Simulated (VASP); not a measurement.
# GdPt2Pb2 (I4/mmm) in VASP: single point with PBE+U

Aim: the single point of GdPt2Pb2 with PBE+U.

All numbers are computed with VASP 6.6.1; they aren't measurements. Logs are shortened: lines on timing, memory, paths and dates and some standing lists are left out, and cuts for length are marked.

## 1. The crystal as given

The structure is tetragonal, space group I4/mmm (No. 139). The conventional cell has a = 4.977 Å, b = 4.977 Å, c = 10.174 Å, α = 90.00°, β = 90.00°, γ = 90.00°. Around Gd (site symmetry 4/mmm) lie 8 Pt at 3.56 Å and 10 Pb at 3.64 to 3.81 Å. Pb (site symmetry 4mm) has 4 Pt at 2.72 Å and 1 Pb at 2.90 Å as nearest neighbours. Pt (site symmetry -4m2) is surrounded by 4 Pb at 2.72 Å.

The cell comes from a database or a generator and needn't be the stable form of this composition.

## 2. Single point, PBE+U, collinear spin, typed start

INCAR

```
PREC = Accurate ; ENCUT = 520
EDIFF = 1E-6 ; ISMEAR = -1
SIGMA = 0.05 ; LREAL = F
LASPH = T ; NELM = 150
ALGO = Normal ; ISIF = 2
LWAVE = F ; LCHARG = F
ISPIN = 2 ; MAGMOM = 7 0 0 0 0
LORBIT = 11 ; LMAXMIX = 6
LDAU = T ; LDAUTYPE = 2
LDAUL = 3 -1 -1 ; LDAUU = 6 0 0
LDAUJ = 0 0 0 ; LDAUPRINT = 1
GGA = PE ; NBANDS = 45
KPAR = 4
```

KPOINTS

```
regular mesh
0
Gamma
  10 10 10
```

POSCAR

```
GdPt2Pb2
1.0
   -2.4885329209      2.4885329209      5.0869819159
    2.4885329209     -2.4885329209      5.0869819159
    2.4885329209      2.4885329209     -5.0869819159
Gd Pb Pt
1 2 2
Direct
    0.0000000000      0.0000000000      0.0000000000
    0.6423826317      0.6423826317      0.0000000000
    0.3576173683      0.3576173683      0.0000000000
    0.2500000000      0.7500000000      0.5000000000
    0.7500000000      0.2500000000      0.5000000000
```

Potentials or basis: VASP PAW PBE potentials, release 64 (Gd, Pb_d, Pt).

Run with:

```console
$ cat potpaw_PBE.64/Gd/POTCAR potpaw_PBE.64/Pb_d/POTCAR potpaw_PBE.64/Pt/POTCAR > POTCAR
$ mpirun -np 4 vasp_std > vasp.out
```

OUTCAR:

```text
PREC = Accurate
   ENCUT = 520
   EDIFF = 1E-6
   ISMEAR = -1
   LREAL = F
   LASPH = T
   NELM = 150
   ISIF = 2
   ISPIN = 2
   LORBIT = 11
   GGA = PE

 ion  position               nearest neighbor table
   1  0.000  0.000  0.000-   2 3.64   3 3.64   2 3.81   3 3.81   2 3.81   2 3.81   2 3.81   3 3.81
                             3 3.81   3 3.81
   2  0.642  0.642  0.000-   4 2.72   5 2.72   4 2.72   5 2.72   3 2.90   1 3.64   1 3.81   1 3.81
                             1 3.81   1 3.81
   3  0.358  0.358  0.000-   4 2.72   5 2.72   4 2.72   5 2.72   2 2.90   1 3.64   1 3.81   1 3.81
                             1 3.81   1 3.81
   4  0.250  0.750  0.500-   3 2.72   2 2.72   3 2.72   2 2.72
   5  0.750  0.250  0.500-   3 2.72   2 2.72   3 2.72   2 2.72

  LATTYP: Found a body centered tetragonal cell.
 ALAT       =     4.9770658418
 C/A-ratio  =     2.0441690255

  Lattice vectors:

 A1 = (  -2.4885329209,   2.4885329209,   5.0869819159)
 A2 = (   2.4885329209,  -2.4885329209,   5.0869819159)
 A3 = (   2.4885329209,   2.4885329209,  -5.0869819159)

Analysis of symmetry for initial positions (statically):
=====================================================================
 Subroutine PRICEL returns:
 Original cell was already a primitive cell.

 Routine SETGRP: Setting up the symmetry group for a
 body centered tetragonal supercell.

 Subroutine GETGRP returns: Found 16 space group operations
 (whereof 16 operations were pure point group operations)
 out of a pool of 16 trial point group operations.

The static configuration has the point symmetry D_4h.

Analysis of symmetry for dynamics (positions and initial velocities):
=====================================================================
 Subroutine PRICEL returns:
 Original cell was already a primitive cell.

 Routine SETGRP: Setting up the symmetry group for a
 body centered tetragonal supercell.

 Subroutine GETGRP returns: Found 16 space group operations
 (whereof 16 operations were pure point group operations)
 out of a pool of 16 trial point group operations.

The dynamic configuration has the point symmetry D_4h.

Analysis of structural, dynamic, and magnetic symmetry:
=====================================================================
 Subroutine PRICEL returns:
 Original cell was already a primitive cell.

 Routine SETGRP: Setting up the symmetry group for a
 body centered tetragonal supercell.

 Subroutine GETGRP returns: Found 16 space group operations
 (whereof 16 operations were pure point group operations)
 out of a pool of 16 trial point group operations.

The overall configuration has the point symmetry D_4h.

 Subroutine INISYM returns: Found 16 space group operations
 (whereof 16 operations are pure point group operations),
 and found     1 'primitive' translations

----------------------------------------------------------------------------------------

                                     Primitive cell

  volume of cell :     126.0106

  direct lattice vectors                    reciprocal lattice vectors
    -2.488532921  2.488532921  5.086981916     0.000000000  0.200921594  0.098290108
     2.488532921 -2.488532921  5.086981916     0.200921594  0.000000000  0.098290108
     2.488532921  2.488532921 -5.086981916     0.200921594  0.200921594  0.000000000

  length of vectors
     6.185707495  6.185707495  6.185707495     0.223674835  0.223674835  0.284146043

  position of ions in fractional coordinates (direct lattice)
     0.000000000  0.000000000  0.000000000
     0.642382632  0.642382632  0.000000000
     0.357617368  0.357617368  0.000000000
     0.250000000  0.750000000  0.500000000
     0.750000000  0.250000000  0.500000000

[... 90 lines left out ...]
   NELECT =      66.0000    total number of electrons
   NUPDOWN=      -1.0000    fix difference up-down
   EMIN   =  10.00;   EMAX   =-10.00  energy-range for DOS
   EFERMI =   0.00;   METHOD = LEGACY
   ISMEAR =    -1;   SIGMA  =   0.05  broadening in eV -4-tet -1-fermi 0-gaus
   EFERMI_NEDOS =   21; number of points for ismear=-14 and -15
   IALGO  =     38    algorithm
   IMIX   =      4    mixing-type and parameters
     AMIX     =   0.40;   BMIX     =  1.00
     AMIX_MAG =   1.60;   BMIX_MAG =  1.00
  volume/ion in A,a.u.               =      25.20       170.07
  Fermi-wavevector in a.u.,A,eV,Ry     =   1.319635  2.493749 23.693682  1.741436
  Thomas-Fermi vector in A             =   2.449519
   LORBIT       =     11    0 simple, 1 ext, 2 COOP (PROOUT), +10 PAW based schemes
 LDA+U is selected, type is set to LDAUTYPE =  2
   angular momentum for each species LDAUL =     3   -1   -1
   U (eV)           for each species LDAUU =   6.0  0.0  0.0
   J (eV)           for each species LDAUJ =   0.0  0.0  0.0
   GGA     = PE    functional components
   LHFCALC =     F    Hartree Fock is set to
   AEXX    =    0.0000 exact exchange contribution
   IVDW    =     0    specifies the selected vdW correction
   LEPSILON=     F    determine dielectric tensor
   LRPA    =     F    only Hartree local field effects (RPA)
 spin polarized calculation
  energy-cutoff  :      520.00
  volume of cell :      126.01
 maximum number of plane-waves:      3443
 NGX is ok and might be reduce to    48
   NGX = 23   NGY = 23   NGZ = 23

atom =   1  type =  1  l = 3

 onsite density matrix

spin component  1

  0.9913  0.0000  0.0000  0.0000 -0.0000 -0.0000 -0.0000
  0.0000  0.9914  0.0000  0.0000  0.0000 -0.0000 -0.0000
  0.0000  0.0000  0.9915 -0.0000  0.0000  0.0000  0.0000
  0.0000  0.0000 -0.0000  0.9914 -0.0000 -0.0000  0.0000
 -0.0000  0.0000  0.0000 -0.0000  0.9915  0.0000 -0.0000
 -0.0000 -0.0000  0.0000 -0.0000  0.0000  0.9915 -0.0000
 -0.0000 -0.0000  0.0000  0.0000 -0.0000 -0.0000  0.9913

spin component  2

  0.0014  0.0000 -0.0005 -0.0000 -0.0000 -0.0000  0.0000
  0.0000  0.0015 -0.0000  0.0000  0.0000  0.0000 -0.0000
 -0.0005 -0.0000  0.0028  0.0000 -0.0000  0.0000 -0.0000
 -0.0000  0.0000  0.0000  0.0019  0.0000  0.0000  0.0000
 -0.0000  0.0000 -0.0000  0.0000  0.0028 -0.0000  0.0005
 -0.0000  0.0000  0.0000  0.0000 -0.0000  0.0035 -0.0000
  0.0000 -0.0000 -0.0000  0.0000  0.0005 -0.0000  0.0014

 occupancies and eigenvectors

  o =  0.0012  v =  0.0000  0.0000  0.0000  0.0000  0.0000  0.0000  0.0000  0.9466  0.0000  0.3224  0.0000  0.0000 -0.0000 -0.0000      0.0000  0.0000  0.0000  0.0000  0.0000  0.0000  0.0000  0.0000  0.0000  0.0000  0.0000  0.0000  0.0000  0.0000
  o =  0.0012  v =  0.0000  0.0000  0.0000  0.0000  0.0000  0.0000  0.0000  0.0000  0.0000  0.0000  0.0000 -0.3224 -0.0000  0.9466      0.0000  0.0000  0.0000  0.0000  0.0000  0.0000  0.0000  0.0000  0.0000  0.0000  0.0000  0.0000  0.0000  0.0000
  o =  0.0015  v =  0.0000  0.0000  0.0000  0.0000  0.0000  0.0000  0.0000  0.0000 -1.0000 -0.0000 -0.0000 -0.0000  0.0000 -0.0000      0.0000  0.0000  0.0000  0.0000  0.0000  0.0000  0.0000  0.0000  0.0000  0.0000  0.0000  0.0000  0.0000  0.0000
  o =  0.0019  v =  0.0000  0.0000  0.0000  0.0000  0.0000  0.0000  0.0000 -0.0000 -0.0000 -0.0000  1.0000 -0.0000 -0.0000 -0.0000      0.0000  0.0000  0.0000  0.0000  0.0000  0.0000  0.0000  0.0000  0.0000  0.0000  0.0000  0.0000  0.0000  0.0000
  o =  0.0030  v =  0.0000  0.0000  0.0000  0.0000  0.0000  0.0000  0.0000 -0.3224 -0.0000  0.9466  0.0000  0.0001 -0.0000  0.0000      0.0000  0.0000  0.0000  0.0000  0.0000  0.0000  0.0000  0.0000  0.0000  0.0000  0.0000  0.0000  0.0000  0.0000
  o =  0.0030  v =  0.0000  0.0000  0.0000  0.0000  0.0000  0.0000  0.0000 -0.0000  0.0000  0.0001 -0.0000 -0.9466 -0.0000 -0.3224      0.0000  0.0000  0.0000  0.0000  0.0000  0.0000  0.0000  0.0000  0.0000  0.0000  0.0000  0.0000  0.0000  0.0000
  o =  0.0035  v =  0.0000  0.0000  0.0000  0.0000  0.0000  0.0000  0.0000 -0.0000  0.0000  0.0000  0.0000 -0.0000  1.0000 -0.0000      0.0000  0.0000  0.0000  0.0000  0.0000  0.0000  0.0000  0.0000  0.0000  0.0000  0.0000  0.0000  0.0000  0.0000
  o =  0.9913  v =  0.0000  0.0000 -0.0000  0.0000  0.1577  0.0000  0.9875  0.0000  0.0000  0.0000  0.0000  0.0000  0.0000  0.0000      0.0000  0.0000  0.0000  0.0000  0.0000  0.0000  0.0000  0.0000  0.0000  0.0000  0.0000  0.0000  0.0000  0.0000
  o =  0.9913  v =  0.9875  0.0000 -0.1577 -0.0000 -0.0000  0.0000 -0.0000  0.0000  0.0000  0.0000  0.0000  0.0000  0.0000  0.0000      0.0000  0.0000  0.0000  0.0000  0.0000  0.0000  0.0000  0.0000  0.0000  0.0000  0.0000  0.0000  0.0000  0.0000
  o =  0.9914  v =  0.0000 -0.0000 -0.0000  1.0000 -0.0000  0.0000 -0.0000  0.0000  0.0000  0.0000  0.0000  0.0000  0.0000  0.0000      0.0000  0.0000  0.0000  0.0000  0.0000  0.0000  0.0000  0.0000  0.0000  0.0000  0.0000  0.0000  0.0000  0.0000
  o =  0.9914  v =  0.0000 -1.0000  0.0000 -0.0000  0.0000 -0.0000 -0.0000  0.0000  0.0000  0.0000  0.0000  0.0000  0.0000  0.0000      0.0000  0.0000  0.0000  0.0000  0.0000  0.0000  0.0000  0.0000  0.0000  0.0000  0.0000  0.0000  0.0000  0.0000
  o =  0.9915  v =  0.0000  0.0000  0.0000  0.0000 -0.0000 -1.0000  0.0000  0.0000  0.0000  0.0000  0.0000  0.0000  0.0000  0.0000      0.0000  0.0000  0.0000  0.0000  0.0000  0.0000  0.0000  0.0000  0.0000  0.0000  0.0000  0.0000  0.0000  0.0000
  o =  0.9915  v = -0.0000  0.0000 -0.0001  0.0000  0.9875 -0.0000 -0.1577  0.0000  0.0000  0.0000  0.0000  0.0000  0.0000  0.0000      0.0000  0.0000  0.0000  0.0000  0.0000  0.0000  0.0000  0.0000  0.0000  0.0000  0.0000  0.0000  0.0000  0.0000
  o =  0.9915  v = -0.1577 -0.0000 -0.9875 -0.0000 -0.0001 -0.0000  0.0000  0.0000  0.0000  0.0000  0.0000  0.0000  0.0000  0.0000      0.0000  0.0000  0.0000  0.0000  0.0000  0.0000  0.0000  0.0000  0.0000  0.0000  0.0000  0.0000  0.0000  0.0000

 number of electron      66.0000003 magnetization       7.3409914

 Free energy of the ion-electron system (eV)
  ---------------------------------------------------
  ext. energy  EPLUGINS =         0.00000000
  ---------------------------------------------------
  free energy    TOTEN  =       -31.96629311 eV

  energy without entropy =      -31.94314717  energy(sigma->0) =      -31.95472014

 E-fermi :   6.8415     XC(G=0): -10.8034

 val. band max:        6.8410963377   @ k =  -0.2000   0.2000   0.0000
 cond. band min:       6.8567204032   @ k =  -0.3000   0.3000   0.2000
 fundamental gap:      0.0156240655
 Fermi energy:         6.8415277150

 spin component 1

 k-point     1 :       0.0000    0.0000    0.0000
  band No.  band energies     occupation
      1     -39.8897      1.00000
      2     -17.1254      1.00000
      3     -17.1254      1.00000
      4     -17.0708      1.00000
      5     -10.2634      1.00000
      6     -10.0210      1.00000
[... 2297 lines left out ...]
     44      11.2395      0.00000
     45      12.3264      0.00000

 [... further k-points ...]
[... 5 lines left out ...]
  --------------------------------------------------------------------------------------
  -------------------------------------------------------------------------------------
  Total        0.1887075      0.1887075      0.0229335      0.0000000      0.0000000      0.0000000
  in kB        2.3993457      2.3993457      0.2915911      0.0000000      0.0000000      0.0000000
  external PRESSURE =       1.6967608 kB  Pullay stress =       0.0000000 kB

 VOLUME and BASIS-vectors are now :
 -----------------------------------------------------------------------------
  energy-cutoff  :      520.00
  volume of cell :      126.01
      direct lattice vectors                 reciprocal lattice vectors
    -2.488532921  2.488532921  5.086981916     0.000000000  0.200921594  0.098290108
     2.488532921 -2.488532921  5.086981916     0.200921594  0.000000000  0.098290108
     2.488532921  2.488532921 -5.086981916     0.200921594  0.200921594  0.000000000

 POSITION                                       TOTAL-FORCE (eV/Angst)
 -----------------------------------------------------------------------------------
      0.00000      0.00000      0.00000        -0.000000     -0.000000      0.000000
      0.00000      0.00000      6.53558         0.000000      0.000000     -0.002589
      0.00000      0.00000      3.63839         0.000000      0.000000      0.002589
      2.48853      0.00000      2.54349        -0.000000     -0.000000      0.000000
      0.00000      2.48853      2.54349        -0.000000     -0.000000      0.000000
 -----------------------------------------------------------------------------------
    total drift:                                0.000000     -0.000000      0.000000

  FREE ENERGIE OF THE ION-ELECTRON SYSTEM (eV)
  ---------------------------------------------------
  free  energy   TOTEN  =       -31.9662931114 eV

  energy  without entropy=      -31.9431471698  energy(sigma->0) =      -31.95472014

 total charge

# of ion       s       p       d       f       tot
--------------------------------------------------
    1        2.021   5.595   0.439   6.950  15.005
    2        1.259   1.018   9.853   0.000  12.130
    3        1.259   1.018   9.853   0.000  12.130
    4        0.653   0.394   8.228   0.000   9.275
    5        0.653   0.394   8.228   0.000   9.275
--------------------------------------------------
tot          5.844   8.420  36.602   6.950  57.815

 magnetization (x)

# of ion       s       p       d       f       tot
--------------------------------------------------
    1       -0.004  -0.089   0.131   6.921   6.958
    2       -0.003  -0.000   0.001   0.000  -0.002
    3       -0.003  -0.000   0.001   0.000  -0.002
    4       -0.006   0.006  -0.009   0.000  -0.009
    5       -0.006   0.006  -0.009   0.000  -0.009
--------------------------------------------------
tot         -0.022  -0.078   0.115   6.921   6.935
```

Wall time 7.4 min (4 MPI ranks of Intel Xeon 6975P-C (Granite Rapids), shared host); peak memory 1.1 GiB.

What came out:

```yaml
Free_energy: -31.9663 eV
Pressure: 0.2 GPa
Band_gap_on_the_k_mesh: none (metal or under the smearing width)
Net_moment: 7.34 μB per cell
Site_moments: Gd +6.96; Pb -0.00; Pt -0.01 μB
Valence_electrons_inside_the_program's_atomic_spheres: Gd 15.01; Pb 12.13; Pt 9.28
```

Forces on the atoms (eV/Å):
```
Gd   0.000  0.000  0.000
Pb   0.000  0.000 -0.003
Pb   0.000  0.000  0.003
Pt   0.000  0.000  0.000
Pt   0.000  0.000  0.000
```

Stress tensor (GPa, compression positive):
```
0.24 0.00 0.00
0.00 0.24 0.00
0.00 0.00 0.03
```

Eigenvalues of the final occupation matrices:
```
    site  spin  trace                         eigenvalues
site 1 f     1   6.94  0.99 0.99 0.99 0.99 0.99 0.99 0.99
site 1 f     2   0.02  0.00 0.00 0.00 0.00 0.00 0.00 0.00
```
